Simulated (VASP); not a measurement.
# BCH₄ClO: constrained RPA: how the levels kept from screening move one pair's Coulomb integrals

BCH₄ClO, molecule in box, 8 atoms in the cell. PBE, constrained RPA for the effective Coulomb interaction; PAW potentials C_GW, O_GW, B_GW, Cl_GW, H_GW (PBE set).

Room added around the molecule (Å): 8; Target states: HOMO and LUMO; Empty bands asked for: 365; Cutoff of the response function (eV): 80.

## Input

INCAR.step1:
```
SYSTEM = BH4CClO
ENCUT = 420
PREC = Accurate
ISMEAR = -1
SIGMA = 0.02
LASPH = .TRUE.
EDIFF = 1E-7
GGA = PE
ALGO = Normal
NELM = 150
LWAVE = .TRUE.
LCHARG = .FALSE.
```

INCAR.step2, as INCAR.step1 but for:
```
- NELM = 150
+ NELM = 40
+ NELMIN = 12
+ NBANDS = 377
+ LOPTICS = .TRUE.
```

INCAR.step3:
```
SYSTEM = BH4CClO
ENCUT = 420
PREC = Accurate
ISMEAR = -1
SIGMA = 0.02
LASPH = .TRUE.
GGA = PE
ALGO = CRPA
NBANDS = 380
ENCUTGW = 80
PRECFOCK = Fast
LOCALIZED_BASIS = BLOCH
LWAVE = .FALSE.
LCHARG = .FALSE.
NTARGET_STATES = 12 13
```

INCAR.step4, as INCAR.step3 but for:
```
+ NCRPA_BANDS = 12 13
```

INCAR.step5 to INCAR.step6 change the same tag again: NCRPA_BANDS = 11 12 13 14, 10 11 12 13 14 15.

KPOINTS:
```
k-points
0
Gamma
  1 1 1
```

POSCAR:
```
BH4CClO
1.0
    9.7500000000      0.0000000000      0.0000000000
    0.0000000000     12.5700000000      0.0000000000
    0.0000000000      0.0000000000      9.9200000000
C O B Cl H
1 1 1 1 4
Direct
    0.4858717900      0.6315075600      0.4697479800
    0.4877487200      0.5282537800      0.4127318500
    0.4489794800      0.4428043000      0.4827721800
    0.4550820500      0.3182458200      0.4029838700
    0.4182307700      0.6817541800      0.4095564500
    0.4498717900      0.6299323700      0.5740625000
    0.5895128200      0.6641169400      0.4662399100
    0.4104871800      0.4478241800      0.5970161300
```

Commands (each step's output is kept before the next begins):
```
cat potpaw_PBE.64/C_GW/POTCAR potpaw_PBE.64/O_GW/POTCAR potpaw_PBE.64/B_GW/POTCAR potpaw_PBE.64/Cl_GW/POTCAR potpaw_PBE.64/H_GW/POTCAR > POTCAR
cp INCAR.step1 INCAR
mpirun -np 4 vasp_std > vasp.out
cp INCAR.step2 INCAR
mpirun -np 4 vasp_std > vasp.out
cp INCAR.step3 INCAR
mpirun -np 4 vasp_std > vasp.out
rm WFULL*.tmp
cp INCAR.step4 INCAR
mpirun -np 4 vasp_std > vasp.out
rm WFULL*.tmp
cp INCAR.step5 INCAR
mpirun -np 4 vasp_std > vasp.out
rm WFULL*.tmp
cp INCAR.step6 INCAR
mpirun -np 4 vasp_std > vasp.out
```

## Result

- Smallest screened Coulomb mean in the table (eV): 7.06
- Largest (eV): 7.14

The same integrals with different levels kept from screening:

| Transitions left out of the screening | Number of target states | Screened Coulomb mean (eV) | Screened exchange between states (eV) | Bare exchange between states (eV) |
|---|---|---|---|---|
| nothing | 2 | 7.06 | 0.12 | 0.17 |
| HOMO and LUMO (bands 12 to 13) | 2 | 7.06 | 0.13 | 0.17 |
| HOMO-1 to LUMO+1 (bands 11 to 14) | 2 | 7.13 | 0.13 | 0.17 |
| HOMO-2 to LUMO+2 (bands 10 to 15) | 2 | 7.14 | 0.13 | 0.17 |

Target levels:

| Band | Energy (eV) | Occupation |
|---|---|---|
| 12 | -7.02 | 1.00 |
| 13 | -1.02 | 0.00 |

VASP 6.6.1 took 203 s on 4 cores (Intel Xeon Platinum 8375C @ 2.90GHz (Ice Lake)), a shared host.
